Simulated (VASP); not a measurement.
These are PBEsol GGA, VASP's PBE PAW potentials (set 64) (plane waves; VASP) values and carry that method's errors.

A VASP calculation is set up with these files.

File KPOINTS:
```
Automatic mesh
0
Gamma
10 10 6
0 0 0
```

File POSCAR:
```
Tb
1
    3.6842320000     0.0000000000     0.0000000000
   -1.8421160000     3.1906380000     0.0000000000
    0.0000000000     0.0000000000     5.6193550000
Tb
2
Direct
  0.3333330000   0.6666670000   0.2500000000
  0.6666670000   0.3333330000   0.7500000000
```

INCAR:
```
ALGO = Normal
EDIFF = 1E-6
ENCUT = 300
GGA = PS
ISIF = 2
ISMEAR = 0
ISPIN = 2
LASPH = .True.
LCHARG = .False.
LMAXMIX = 6
LORBIT = 11
LREAL = .False.
LWAVE = .False.
NBANDS = 51
NELM = 100
PREC = Accurate
SIGMA = 0.2
SYSTEM = Tb
```

POTCAR, in this order: Tb (PBE.64 set). Program: vasp_std. The INCAR's line for the spin-polarised start is left out here.

Output

### OSZICAR
```
       N       E                     dE             d eps       ncg     rms          rms(c)
DAV:   1     0.224319586372E+03    0.22432E+03   -0.86075E+03 17358   0.132E+03
DAV:   2     0.228907756736E+02   -0.20143E+03   -0.17347E+03 12936   0.217E+02
DAV:   3    -0.112046865332E+02   -0.34095E+02   -0.32202E+02 13295   0.684E+01
DAV:   4    -0.177979611996E+02   -0.65933E+01   -0.64940E+01 20389   0.225E+01
DAV:   5    -0.180394895417E+02   -0.24153E+00   -0.24067E+00 17909   0.573E+00    0.653E+01
DAV:   6    -0.475667930891E+02   -0.29527E+02   -0.15115E+02 14135   0.942E+01    0.230E+02
DAV:   7    -0.276556522579E+02    0.19911E+02   -0.64564E+00 14997   0.144E+01    0.156E+02
DAV:   8    -0.283937082779E+02   -0.73806E+00   -0.95985E+01 15381   0.343E+01    0.607E+01
DAV:   9    -0.269770595398E+02    0.14166E+01   -0.36708E+00 18520   0.805E+00    0.679E+01
DAV:  10    -0.257411139417E+02    0.12359E+01   -0.40484E-01 21122   0.503E+00    0.559E+01
DAV:  11    -0.203851425840E+02    0.53560E+01   -0.20237E+00 15640   0.227E+01    0.280E+01
DAV:  12    -0.196176605055E+02    0.76748E+00   -0.31383E+00 18769   0.891E+00    0.924E+00
DAV:  13    -0.196647284036E+02   -0.47068E-01   -0.13684E-01 14847   0.113E+00    0.961E+00
DAV:  14    -0.196062785433E+02    0.58450E-01   -0.29779E-02 18174   0.772E-01    0.101E+01
DAV:  15    -0.195081999840E+02    0.98079E-01   -0.89467E-02 18530   0.143E+00    0.107E+01
DAV:  16    -0.196089874635E+02   -0.10079E+00   -0.69720E-01 16343   0.708E+00    0.102E+01
DAV:  17    -0.195852453880E+02    0.23742E-01   -0.31633E-02 18706   0.133E+00    0.858E+00
DAV:  18    -0.194866633774E+02    0.98582E-01   -0.31606E-02 18773   0.137E+00    0.752E+00
DAV:  19    -0.190902219474E+02    0.39644E+00   -0.33047E-01 18565   0.318E+00    0.775E+00
DAV:  20    -0.192177348115E+02   -0.12751E+00   -0.18257E-01 18655   0.296E+00    0.116E+01
DAV:  21    -0.190025519640E+02    0.21518E+00   -0.88126E-01 18142   0.478E+00    0.114E+01
DAV:  22    -0.190715485452E+02   -0.68997E-01   -0.21602E-02 16372   0.109E+00    0.121E+01
DAV:  23    -0.192059335609E+02   -0.13439E+00   -0.83830E-03 18883   0.646E-01    0.112E+01
DAV:  24    -0.193551351303E+02   -0.14920E+00   -0.95309E-03 18034   0.843E-01    0.110E+01
DAV:  25    -0.195333997353E+02   -0.17826E+00   -0.68584E-02 17763   0.115E+00    0.813E+00
DAV:  26    -0.195869276250E+02   -0.53528E-01   -0.77892E-02 17092   0.114E+00    0.481E+00
DAV:  27    -0.196158753221E+02   -0.28948E-01   -0.10716E-02 17448   0.631E-01    0.350E+00
DAV:  28    -0.196200885690E+02   -0.42132E-02   -0.43735E-03 17564   0.338E-01    0.196E+00
DAV:  29    -0.196220980298E+02   -0.20095E-02   -0.31708E-03 18589   0.436E-01    0.126E+00
DAV:  30    -0.196208299716E+02    0.12681E-02   -0.78035E-04 16498   0.156E-01    0.136E+00
DAV:  31    -0.196196821304E+02    0.11478E-02   -0.88615E-04 17681   0.191E-01    0.101E+00
DAV:  32    -0.196203719749E+02   -0.68984E-03   -0.12902E-03 19204   0.237E-01    0.534E-01
DAV:  33    -0.196207070119E+02   -0.33504E-03   -0.56568E-04 17928   0.128E-01    0.180E-01
DAV:  34    -0.196208263614E+02   -0.11935E-03   -0.78295E-05 17234   0.597E-02    0.140E-01
DAV:  35    -0.196208161785E+02    0.10183E-04   -0.14114E-05 16564   0.184E-02    0.151E-01
DAV:  36    -0.196208153009E+02    0.87765E-06   -0.43185E-06 11256   0.108E-02
   1 F= -.19620815E+02 E0= -.19469783E+02  d E =-.302064E+00  mag=    12.0295
```

OUTCAR:
```
------------------------ aborting loop because EDIFF is reached ----------------------------------------
  FORCE on cell =-STRESS in cart. coord.  units (eV):
  Direction    XX          YY          ZZ          XY          YZ          ZX
  --------------------------------------------------------------------------------------
  Total       -1.2066893     -1.2066890     -0.4375432      0.0000000      0.0000000      0.0000000
  in kB      -29.2681375    -29.2681282    -10.6125703      0.0000000      0.0000000      0.0000000
  external PRESSURE =     -23.0496120 kB  Pullay stress =       0.0000000 kB
  volume of cell :       66.06
      direct lattice vectors                 reciprocal lattice vectors
     3.684232000  0.000000000  0.000000000     0.271426989  0.156708470  0.000000000
    -1.842116000  3.190638000  0.000000000     0.000000000  0.313416940  0.000000000
     0.000000000  0.000000000  5.619355000     0.000000000  0.000000000  0.177956367
 POSITION                                       TOTAL-FORCE (eV/Angst)
 -----------------------------------------------------------------------------------
     -0.00000      2.12709      1.40484         0.000000      0.000000      0.000000
      1.84212      1.06354      4.21452        -0.000000      0.000000      0.000000
 -----------------------------------------------------------------------------------
    total drift:                               -0.001660      0.000958     -0.000020
  FREE ENERGIE OF THE ION-ELECTRON SYSTEM (eV)
  ---------------------------------------------------
  free  energy   TOTEN  =       -19.6208153009 eV

  energy  without entropy=      -19.3187516745  energy(sigma->0) =      -19.46978349

 total charge

# of ion       s       p       d       f       tot
--------------------------------------------------
    1        2.082   5.571   0.486   8.140  16.279
    2        2.082   5.571   0.486   8.140  16.279
--------------------------------------------------
tot          4.164  11.141   0.972  16.281  32.558

 magnetization (x)

# of ion       s       p       d       f       tot
--------------------------------------------------
    1        0.002  -0.033   0.099   5.666   5.735
    2        0.002  -0.033   0.099   5.666   5.735
--------------------------------------------------
tot          0.005  -0.065   0.199  11.332  11.470
```
(Selected blocks of OUTCAR.)

At this cut-off the stress carries a Pulay error, which pulls relaxed volumes low. The run has a ferromagnetic start. The 4f electrons are treated as valence, without a Hubbard U or spin–orbit coupling. Minority-spin 4f bands then lie partly filled at the Fermi level, a known failure of plain GGAs for lanthanide metals, so the energy, stress and moment are no guide to real terbium.

The structure comes from a computed database's Tb entry; how it stands against other phases isn't given here. The cell was not relaxed at this level. The run is one of a series of settings (NBANDS = 51 against the base run), some of them coarse on purpose.
